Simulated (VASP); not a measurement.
Level of theory: PBEsol GGA, VASP's PBE PAW potentials (set 64) (plane waves; VASP).

VASP ran on this input.

KPOINTS:
```
K-points
0
Gamma
  7 7 3
```

INCAR:
```
ALGO=Normal
EDIFF=1E-6
EDIFFG=-0.01
ENCUT=520
GGA=PS
IBRION=2
ISIF=3
ISMEAR=0
LASPH=.True.
LCHARG=.False.
LMAXMIX=4
LREAL=.False.
LWAVE=.False.
NELM=100
NSW=60
PREC=Accurate
SIGMA=0.05
SYSTEM=BBi
```

### POSCAR
```
BBi
1
    3.8383656692    -0.0000000000     0.0000000000
   -1.9191828346     3.3241225471     0.0000000000
    0.0000000000     0.0000000000     9.5203906106
B Bi
2 2
Direct
  0.3333330000   0.6666670000   0.2500000000
  0.6666670000   0.3333330000   0.7500000000
  0.6666670000   0.3333330000   0.2500000000
  0.3333330000   0.6666670000   0.7500000000
```

POTCAR, in this order: B Bi_d (PBE.64 set). Program: vasp_std.

Output

### OSZICAR
```
       N       E                     dE             d eps       ncg     rms          rms(c)
DAV:   1     0.345741437056E+03    0.34574E+03   -0.18471E+04   704   0.170E+03
DAV:   2     0.118124943547E+02   -0.33393E+03   -0.32704E+03   770   0.433E+02
DAV:   3    -0.179070421677E+02   -0.29720E+02   -0.29420E+02   866   0.157E+02
DAV:   4    -0.189287507341E+02   -0.10217E+01   -0.10203E+01   852   0.323E+01
DAV:   5    -0.189720330364E+02   -0.43282E-01   -0.43279E-01   968   0.586E+00    0.581E+00
DAV:   6    -0.174660314542E+02    0.15060E+01   -0.85712E+00   880   0.138E+01    0.226E+00
DAV:   7    -0.174404281504E+02    0.25603E-01   -0.36956E-01   806   0.381E+00    0.133E+00
DAV:   8    -0.174195325280E+02    0.20896E-01   -0.11457E-01   882   0.224E+00    0.232E-01
DAV:   9    -0.174185969271E+02    0.93560E-03   -0.15802E-02  1062   0.937E-01    0.101E-01
DAV:  10    -0.174192666794E+02   -0.66975E-03   -0.18129E-03   850   0.303E-01    0.516E-02
DAV:  11    -0.174195355231E+02   -0.26884E-03   -0.42881E-04   970   0.122E-01    0.100E-02
DAV:  12    -0.174195614396E+02   -0.25916E-04   -0.54781E-05   818   0.712E-02    0.492E-03
DAV:  13    -0.174195715838E+02   -0.10144E-04   -0.17113E-05   708   0.192E-02    0.190E-03
DAV:  14    -0.174195719216E+02   -0.33783E-06   -0.74899E-07   632   0.977E-03
   1 F= -.17419572E+02 E0= -.17419572E+02  d E =-.174196E+02
```

OUTCAR:
```
------------------------ aborting loop because EDIFF is reached ----------------------------------------
  FORCE on cell =-STRESS in cart. coord.  units (eV):
  Direction    XX          YY          ZZ          XY          YZ          ZX
  --------------------------------------------------------------------------------------
  Total       -0.0001912     -0.0001912     -0.0110472      0.0000000      0.0000000      0.0000000
  in kB       -0.0025221     -0.0025221     -0.1457083      0.0000000      0.0000000      0.0000000
  external PRESSURE =      -0.0502508 kB  Pullay stress =       0.0000000 kB
  volume of cell :      121.47
      direct lattice vectors                 reciprocal lattice vectors
     3.838365669  0.000000000  0.000000000     0.260527549  0.150415634  0.000000000
    -1.919182835  3.324122547  0.000000000     0.000000000  0.300831268  0.000000000
     0.000000000  0.000000000  9.520390611     0.000000000  0.000000000  0.105037707
 POSITION                                       TOTAL-FORCE (eV/Angst)
 -----------------------------------------------------------------------------------
     -0.00000      2.21608      2.38010         0.000000      0.000000      0.000000
      1.91918      1.10804      7.14029         0.000000     -0.000000      0.000000
      1.91918      1.10804      2.38010        -0.000000     -0.000000      0.000000
     -0.00000      2.21608      7.14029         0.000000      0.000000      0.000000
 -----------------------------------------------------------------------------------
    total drift:                               -0.000528      0.000157      0.000010
  FREE ENERGIE OF THE ION-ELECTRON SYSTEM (eV)
  ---------------------------------------------------
  free  energy   TOTEN  =       -17.4195719216 eV

  energy  without entropy=      -17.4195719216  energy(sigma->0) =      -17.41957192

 reached required accuracy - stopping structural energy minimisation
```
(Selected blocks of OUTCAR.)

OUTCAR:
```
 val. band max:        3.0967594882   @ k =   0.2857   0.2857   0.0000

 cond. band min:       3.5941138927   @ k =   0.2857   0.2857   0.0000


 Fermi energy:         3.3081287891

 k-point     1 :       0.0000    0.0000    0.0000
  band No.  band energies     occupation
      1     -19.8184      2.00000
      2     -19.8184      2.00000
      3     -19.8184      2.00000
      4     -19.8183      2.00000
      5     -19.8034      2.00000
      6     -19.8026      2.00000
      7     -19.6618      2.00000
      8     -19.6618      2.00000
      9     -19.6614      2.00000
     10     -19.6614      2.00000
     11     -10.1830      2.00000
     12     -10.1010      2.00000
     13      -0.7830      2.00000
     14       0.3294      2.00000
     15       2.0045      2.00000
     16       2.0046      2.00000
     17       2.0453      2.00000
     18       2.0454      2.00000
     19       3.6033      0.00000
     20       3.6991      0.00000
     21       5.7960      0.00000
     22       7.5100      0.00000

 k-point     2 :       0.1429    0.0000    0.0000
  band No.  band energies     occupation
      1     -19.8202      2.00000
      2     -19.8201      2.00000
      3     -19.8006      2.00000
      4     -19.8006      2.00000
      5     -19.7902      2.00000
      6     -19.7895      2.00000
      7     -19.6678      2.00000
      8     -19.6675      2.00000
      9     -19.6631      2.00000
     10     -19.6627      2.00000
     11      -9.9570      2.00000
     12      -9.8770      2.00000
     13      -0.5055      2.00000
     14       0.0167      2.00000
     15       0.0782      2.00000
     16       0.6015      2.00000
     17       1.4747      2.00000
     18       1.5203      2.00000
     19       4.8017      0.00000
     20       4.8730      0.00000
     21       6.0283      0.00000
     22       7.5135      0.00000

 k-point     3 :       0.2857    0.0000    0.0000
  band No.  band energies     occupation
      1     -19.8269      2.00000
...
```

Without a dispersion term in the relaxation, distances and binding between the weakly bound layers, chains or molecules are unreliable, and so is what depends on them. Unless said otherwise, spin-orbit coupling is left out, though it shifts the bands of the heavy elements here. The band edges printed are only those on the 7×7×3 mesh, which misses the K point (1/3, 1/3, 0) close to where they were found, so the gap between them is too wide.

The structure was generated: BBi was put into the layered h-BN type type (P6_3/mmc), which need not be its known phase. It was relaxed first, which changed the volume by -7 %. The start is the result of an earlier pass.
